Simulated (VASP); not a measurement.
Level of theory: modified Becke-Johnson potential (mBJ), VASP's LDA PAW potentials (set 64) (plane waves; VASP).

VASP ran on this input.

KPOINTS_OPT:
```
k-points along high-symmetry lines
16
Line-mode
Reciprocal
  0.000000   0.000000   0.000000 ! GAMMA
  0.000000   0.500000   0.000000 ! X

  0.000000   0.500000   0.000000 ! X
  0.500000   0.500000   0.000000 ! M

  0.500000   0.500000   0.000000 ! M
  0.000000   0.000000   0.000000 ! GAMMA

  0.000000   0.000000   0.000000 ! GAMMA
  0.500000   0.500000   0.500000 ! R

  0.500000   0.500000   0.500000 ! R
  0.000000   0.500000   0.000000 ! X

  0.500000   0.500000   0.500000 ! R
  0.500000   0.500000   0.000000 ! M
```

KPOINTS:
```
Automatic mesh
0
Gamma
5 5 5
0 0 0
```

### INCAR
```
ALGO=Normal
EDIFF=1E-6
ENCUT=400
ISIF=0
ISMEAR=0
LASPH=.True.
LCHARG=.False.
LMAXMIX=4
LMIXTAU=.True.
LREAL=.False.
LWAVE=.False.
METAGGA=MBJ
NELM=200
PREC=Accurate
SIGMA=0.05
SYSTEM=CsPbBr3
```

POSCAR:
```
CsPbBr3
1
    5.8362715491     0.0000000000     0.0000000000
    0.0000000000     5.8362715491     0.0000000000
    0.0000000000     0.0000000000     5.8362715491
Cs Pb Br
1 1 3
Direct
  0.0000000000   0.0000000000   0.0000000000
  0.5000000000   0.5000000000   0.5000000000
  0.5000000000   0.0000000000   0.5000000000
  0.0000000000   0.5000000000   0.5000000000
  0.5000000000   0.5000000000   0.0000000000
```

POTCAR, in this order: Cs_sv Pb_d Br (LDA.64 set). Program: vasp_std. Read from the step before: WAVECAR.

Output of the run:

File OSZICAR:
```
...
DAV: 122    -0.923569181594E+04   -0.82649E+04   -0.87205E+04   876   0.273E+03    0.418E+03
DAV: 123    -0.126107683247E+03    0.91096E+04   -0.14801E+04   776   0.122E+03    0.396E+01
DAV: 124    -0.219398912421E+03   -0.93291E+02   -0.16460E+03   862   0.364E+02    0.607E+01
DAV: 125    -0.184481249901E+05   -0.18229E+05   -0.17718E+05   924   0.730E+02    0.748E+03
DAV: 126    -0.215347008354E+03    0.18233E+05   -0.14832E+05   708   0.391E+03    0.160E+02
DAV: 127    -0.202357586447E+05   -0.20020E+05   -0.19362E+05   756   0.117E+03    0.975E+03
DAV: 128     0.257271194597E+03    0.20493E+05   -0.63021E+05   744   0.109E+04    0.257E+02
DAV: 129    -0.482237046516E+03   -0.73951E+03   -0.84421E+03   940   0.321E+03    0.690E+02
DAV: 130    -0.415686096099E+04   -0.36746E+04   -0.40247E+04   984   0.426E+02    0.714E+03
DAV: 131    -0.191039477537E+04    0.22465E+04   -0.38503E+04   690   0.214E+03    0.185E+03
DAV: 132    -0.447934582823E+05   -0.42883E+05   -0.27322E+05   722   0.926E+03    0.844E+03
DAV: 133    -0.199752712025E+05    0.24818E+05   -0.48310E+04   830   0.348E+03    0.107E+04
DAV: 134    -0.348312179448E+04    0.16492E+05   -0.22672E+06   736   0.144E+04    0.364E+02
DAV: 135    -0.407234184049E+03    0.30759E+04   -0.58525E+03   694   0.509E+02    0.336E+02
DAV: 136    -0.786611560261E+03   -0.37938E+03   -0.10522E+04   928   0.138E+03    0.560E+02
DAV: 137    -0.263301529941E+03    0.52331E+03   -0.41516E+04   772   0.352E+03    0.184E+02
DAV: 138    -0.114960541482E+04   -0.88630E+03   -0.76768E+03   864   0.507E+02    0.189E+03
DAV: 139    -0.120748206678E+04   -0.57877E+02   -0.76931E+04   702   0.618E+03    0.212E+03
DAV: 140    -0.188605554565E+06   -0.18740E+06   -0.18803E+06   910   0.767E+02    0.105E+04
DAV: 141    -0.109797857683E+05    0.17763E+06   -0.19110E+04   688   0.212E+03    0.105E+04
DAV: 142    -0.825218362402E+05   -0.71542E+05   -0.13013E+05   768   0.135E+04    0.105E+04
DAV: 143    -0.109676503205E+06   -0.27155E+05   -0.13901E+05   850   0.144E+04    0.106E+04
DAV: 144    -0.504352593463E+02    0.10963E+06   -0.34015E+05   770   0.223E+03    0.637E+01
DAV: 145    -0.151284800764E+06   -0.15123E+06   -0.14996E+06  1026   0.258E+03    0.972E+03
DAV: 146    -0.812558525483E+04    0.14316E+06   -0.14365E+04   716   0.180E+03    0.106E+04
DAV: 147    -0.101480120805E+06   -0.93355E+05   -0.73449E+05   970   0.504E+04    0.118E+04
DAV: 148    -0.449906245828E+04    0.96981E+05   -0.23266E+04   620   0.210E+03    0.106E+04
DAV: 149    -0.125414103222E+04    0.32449E+04   -0.10993E+04   880   0.154E+03    0.802E+03
DAV: 150    -0.180273288040E+05   -0.16773E+05   -0.92419E+04   858   0.271E+03    0.116E+04
DAV: 151    -0.204899790276E+04    0.15978E+05   -0.46020E+05   656   0.601E+03    0.330E+03
DAV: 152    -0.122412161325E+03    0.19266E+04   -0.62861E+03   674   0.933E+02    0.496E+02
DAV: 153    -0.323711989305E+03   -0.20130E+03   -0.37273E+03   888   0.769E+02    0.262E+02
DAV: 154    -0.474507129450E+04   -0.44214E+04   -0.54355E+04  1008   0.447E+03    0.960E+02
DAV: 155    -0.820267731500E+04   -0.34576E+04   -0.62630E+04   762   0.179E+03    0.677E+03
DAV: 156    -0.523684317675E+05   -0.44166E+05   -0.19805E+05   612   0.111E+04    0.105E+04
DAV: 157    -0.376137251516E+03    0.51992E+05   -0.12550E+04   614   0.520E+02    0.145E+02
DAV: 158    -0.532440455816E+04   -0.49483E+04   -0.92967E+04   676   0.214E+04    0.965E+02
DAV: 159    -0.172523898432E+05   -0.11928E+05   -0.16976E+05   942   0.105E+03    0.918E+03
DAV: 160    -0.235934166710E+05   -0.63410E+04   -0.11433E+05   536   0.377E+04    0.107E+04
DAV: 161    -0.389816861280E+04    0.19695E+05   -0.39510E+04   852   0.186E+03    0.612E+03
DAV: 162    -0.808429046994E+04   -0.41861E+04   -0.39946E+04   710   0.179E+03    0.962E+03
DAV: 163    -0.286583454840E+03    0.77977E+04   -0.17818E+06   670   0.242E+04    0.103E+03
DAV: 164    -0.334158908173E+05   -0.33129E+05   -0.32726E+05   976   0.694E+02    0.885E+03
DAV: 165    -0.308530412482E+03    0.33107E+05   -0.72916E+04   768   0.165E+03    0.264E+02
DAV: 166    -0.124477345037E+06   -0.12417E+06   -0.11960E+06   880   0.228E+03    0.810E+03
DAV: 167    -0.530879911807E+04    0.11917E+06   -0.34755E+04   648   0.169E+03    0.764E+03
DAV: 168    -0.470929432741E+04    0.59950E+03   -0.22554E+06   620   0.518E+04    0.207E+02
DAV: 169     0.335410436932E+03    0.50447E+04   -0.30803E+05   524   0.575E+04    0.928E+01
DAV: 170    -0.188547527055E+05   -0.19190E+05   -0.17553E+05   950   0.656E+02    0.761E+03
DAV: 171    -0.260419959112E+06   -0.24157E+06   -0.80669E+05   864   0.427E+04    0.108E+04
DAV: 172    -0.341750660076E+03    0.26008E+06   -0.14912E+05   768   0.154E+03    0.180E+02
DAV: 173    -0.397201730900E+05   -0.39378E+05   -0.38391E+05   918   0.152E+03    0.971E+03
DAV: 174    -0.129276987534E+07   -0.12530E+07   -0.15665E+06   894   0.158E+05    0.109E+04
DAV: 175    -0.814303197087E+04    0.12846E+07   -0.50038E+05   830   0.315E+03    0.253E+03
DAV: 176    -0.553714430914E+03    0.75893E+04   -0.70625E+03   980   0.527E+02    0.165E+03
DAV: 177    -0.388052202650E+03    0.16566E+03   -0.37901E+03   782   0.790E+02    0.631E+01
DAV: 178    -0.422952475176E+03   -0.34900E+02   -0.16558E+03   850   0.670E+02    0.596E+01
DAV: 179    -0.466815659504E+03   -0.43863E+02   -0.35249E+02   864   0.174E+02    0.704E+01
DAV: 180    -0.444718775005E+03    0.22097E+02   -0.20247E+02   800   0.232E+02    0.675E+01
DAV: 181    -0.465598392240E+03   -0.20880E+02   -0.19347E+02   546   0.280E+02    0.696E+01
DAV: 182    -0.362081985080E+03    0.10352E+03   -0.82485E+02   764   0.750E+02    0.697E+01
DAV: 183    -0.260718959394E+06   -0.26036E+06   -0.25636E+06   878   0.252E+03    0.753E+03
DAV: 184    -0.218291704844E+06    0.42427E+05   -0.60402E+05   708   0.346E+04    0.108E+04
DAV: 185    -0.119808463429E+06    0.98483E+05   -0.15217E+04   778   0.615E+03    0.109E+04
DAV: 186    -0.198618984050E+06   -0.78811E+05   -0.23780E+04   700   0.782E+03    0.107E+04
DAV: 187    -0.247715079339E+03    0.19837E+06   -0.59636E+05   810   0.280E+03    0.435E+01
DAV: 188    -0.914109972276E+05   -0.91163E+05   -0.89116E+05  1008   0.107E+03    0.879E+03
DAV: 189    -0.118246068605E+06   -0.26835E+05   -0.55591E+06   824   0.950E+04    0.185E+02
DAV: 190    -0.483849477607E+03    0.11776E+06   -0.97893E+03   792   0.925E+02    0.100E+02
DAV: 191    -0.104503247019E+06   -0.10402E+06   -0.10281E+06   914   0.432E+03    0.990E+03
DAV: 192    -0.162602337248E+06   -0.58099E+05   -0.72727E+06   586   0.713E+04    0.154E+02
DAV: 193    -0.149518183668E+05    0.14765E+06   -0.14909E+05  1020   0.687E+02    0.793E+03
DAV: 194    -0.172197626685E+03    0.14780E+05   -0.17991E+05   780   0.412E+03    0.668E+01
DAV: 195    -0.370695420468E+03   -0.19850E+03   -0.11447E+03   860   0.282E+02    0.538E+01
DAV: 196    -0.406405915194E+03   -0.35710E+02   -0.51594E+02  1040   0.513E+02    0.610E+01
DAV: 197    -0.109955317591E+04   -0.69315E+03   -0.94587E+03   872   0.147E+03    0.162E+02
DAV: 198    -0.353119698881E+03    0.74643E+03   -0.27121E+03   676   0.417E+02    0.608E+01
DAV: 199    -0.627019668053E+05   -0.62349E+05   -0.61583E+05   872   0.688E+02    0.903E+03
DAV: 200    -0.432700649642E+05    0.19432E+05   -0.10264E+05   676   0.773E+03
   1 F= -.43270065E+05 E0= -.43270064E+05  d E =-.151979E-02
       N       E                     dE             ncg
       N       E                     dE             ncg
       N       E                     dE             ncg
       N       E                     dE             ncg
       N       E                     dE             ncg
       N       E                     dE             ncg
       N       E                     dE             ncg
       N       E                     dE             ncg
       N       E                     dE             ncg
       N       E                     dE             ncg
```

### OUTCAR
```
------------------------ aborting loop EDIFF was not reached (unconverged)  ----------------------------
  volume of cell :      198.80
      direct lattice vectors                 reciprocal lattice vectors
     5.836271549  0.000000000  0.000000000     0.171342267  0.000000000  0.000000000
     0.000000000  5.836271549  0.000000000     0.000000000  0.171342267  0.000000000
     0.000000000  0.000000000  5.836271549     0.000000000  0.000000000  0.171342267
 POSITION                                       TOTAL-FORCE (eV/Angst)
 -----------------------------------------------------------------------------------
      0.00000      0.00000      0.00000         0.000000      0.000000      0.000000
      2.91814      2.91814      2.91814         0.000000      0.000000      0.000000
      2.91814      0.00000      2.91814         0.000000      0.000000      0.000000
      0.00000      2.91814      2.91814         0.000000      0.000000      0.000000
      2.91814      2.91814      0.00000         0.000000      0.000000      0.000000
 -----------------------------------------------------------------------------------
    total drift:                               -0.000000      0.000000     -0.000000
  FREE ENERGIE OF THE ION-ELECTRON SYSTEM (eV)
  ---------------------------------------------------
  free  energy   TOTEN  =    -43270.0649642109 eV

  energy  without entropy=   -43270.0634444173  energy(sigma->0) =   -43270.06420431

     CMBJ =    1.0000

     CMBJA=   -0.0120

     CMBJB=    1.0230

     CMBJE=    0.5000

    CMBJ =    2.0000
```
(Selected blocks of OUTCAR.)

File stdout:
```
...
 -----------------------------------------------------------------------------
|                                                                             |
|           W    W    AA    RRRRR   N    N  II  N    N   GGGG   !!!           |
|           W    W   A  A   R    R  NN   N  II  NN   N  G    G  !!!           |
|           W    W  A    A  R    R  N N  N  II  N N  N  G       !!!           |
|           W WW W  AAAAAA  RRRRR   N  N N  II  N  N N  G  GGG   !            |
|           WW  WW  A    A  R   R   N   NN  II  N   NN  G    G                |
|           W    W  A    A  R    R  N    N  II  N    N   GGGG   !!!           |
|                                                                             |
|     The electronic self-consistency was not achieved in the given           |
|     number of steps (NELM). The forces and other quantities evaluated       |
|     might not be reliable so examine the results carefully. If you find     |
|     spurious results, we suggest increasing NELM, if you were close to      |
|     convergence or switching to a different ALGO or adjusting the           |
|     density mixing parameters otherwise.                                    |
|                                                                             |
 -----------------------------------------------------------------------------

   1 F= -.43270065E+05 E0= -.43270064E+05  d E =-.151979E-02
 Start KPOINTS_OPT (optional k-point list driver)
k-point batch [1-10\96]
       N       E                     dE             ncg
k-point batch [11-20\96]
       N       E                     dE             ncg
k-point batch [21-30\96]
       N       E                     dE             ncg
k-point batch [31-40\96]
       N       E                     dE             ncg
k-point batch [41-50\96]
       N       E                     dE             ncg
k-point batch [51-60\96]
       N       E                     dE             ncg
k-point batch [61-70\96]
       N       E                     dE             ncg
k-point batch [71-80\96]
       N       E                     dE             ncg
k-point batch [81-90\96]
       N       E                     dE             ncg
k-point batch [91-96\96]
       N       E                     dE             ncg
```

Convergence was not reached: the energy still jumps wildly after 200 steps, so neither the energy nor the levels of this run can be used.

mBJ is a potential without an energy functional, so even a converged run would give only levels, no meaningful total energy.

The compound is CsPbBr3 in the cubic perovskite structure, the ideal cubic form; the compound distorts at low or room temperature. This cell is one point of a volume scan, at 1.03 of the reference volume.
